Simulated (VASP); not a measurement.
VASP runs on Cu (fcc) share one base input (PBE GGA, plane waves, VASP's PBE PAW potentials (set 64)) and change the settings named in each case.

POSCAR:
```
Cu
1
    0.0000000000     1.8050000000     1.8050000000
    1.8050000000     0.0000000000     1.8050000000
    1.8050000000     1.8050000000     0.0000000000
Cu
1
Direct
  0.0000000000   0.0000000000   0.0000000000
```

File KPOINTS:
```
Automatic mesh
0
Gamma
16 16 16
0 0 0
```

### INCAR
```
ALGO=Normal
EDIFF=1E-6
ENCUT=400
GGA=PE
ISIF=2
ISMEAR=1
LASPH=.TRUE.
LCHARG=.FALSE.
LMAXMIX=4
LREAL=.FALSE.
LWAVE=.FALSE.
NELM=100
PREC=Accurate
SIGMA=0.1
SYSTEM=Cu
```

POTCAR, in this order: Cu (PBE.64 set). Program: vasp_std.

```
change            pressure (GPa)  electronic steps
----------------  --------------  ----------------
base run                    2.26                12
ALGO = Fast                 2.55                14
ALGO = VeryFast             2.22                20
ALGO = All                  2.22                15
ALGO = Damped               1.98                25
ALGO = Conjugate            2.22                15
```

Left out are runs that ran out of time, are held back, or changed the cell or the kind of run, fixed moments of cells without a moment, rows past the twelfth, gaps on odd meshes, pressures of charged cells and columns that move by less than the noise.

The compound is Cu in the fcc structure. The cell was not relaxed at this level. All six runs reach the same ground state, with total energies that agree to within EDIFF. The spread in pressure is leftover self-consistency error, to which stress is more sensitive than the energy, so a converged pressure needs a tighter EDIFF and doesn't depend on ALGO.
